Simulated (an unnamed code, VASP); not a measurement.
## LaSeI in VASP and in the unnamed code

```
CELL_PARAMETERS angstrom
4.60669 0.00000 0.00000
-2.30334 3.98951 0.00000
0.00000 0.00000 32.00000
ATOMIC_POSITIONS crystal
La 0.00000 0.00000 0.50919
Se 0.33333 0.66667 0.55141
I 0.33333 0.66667 0.43940
```

Change from the starting cell: biaxial strain +0.070, atoms relaxed.

Alike in both runs: functional PBE; dispersion D3(BJ); k mesh 9 × 9 × 1; occupations gaussian, width 0.02 eV; no spin polarisation.

The unnamed code relaxed the structure, and its values are those at the end. VASP's run is a single point on that final structure, the one shown.

```csv
,VASP,unnamed code
version,VASP 6.6.1,unnamed code
potentials or method,"VASP PAW PBE potentials, release 64 (La, Se, I)","scalar-relativistic, plane waves, PAW"
plane-wave cutoff (eV),520,420
valence electrons in the cell,24,44
```

|  | VASP | unnamed code | unnamed code less VASP |
| --- | --- | --- | --- |
| gap on the k mesh at the Fermi level (eV) | 2.04 | 2.04 | -0.005 |
| least direct gap on the mesh (eV) | 2.04 | 2.04 | -0.005 |

The functional is the same, so the differences come from potentials, cutoffs and numerics. The two sets of potentials don't hold the same shells in valence. The unnamed code warned: «stress_scf_threshold_loose».

Caveats: spin-orbit coupling is left out, which moves the levels of the heavy elements.

Run times:

|  | VASP | unnamed code |
| --- | --- | --- |
| wall time | not given | 78 s |
| run on | 1 core | 2 threads |
| processor | Intel Xeon 6975P-C (Granite Rapids) | AMD EPYC 7R43 (Zen 3) |
| launch command | `mpirun -np 1 vasp_std > vasp.out` | `dft run input.yaml --threads 2 --pin off --max-ram 4096MiB --backend cpu --events-out ev --progress --plain --runs-dir out` |

Each run was timed once on a host shared with other jobs, which can slow it. The unnamed code's time covers its whole relaxation, of 4 steps. The unnamed code was a development build. These times show the scale of the cost.
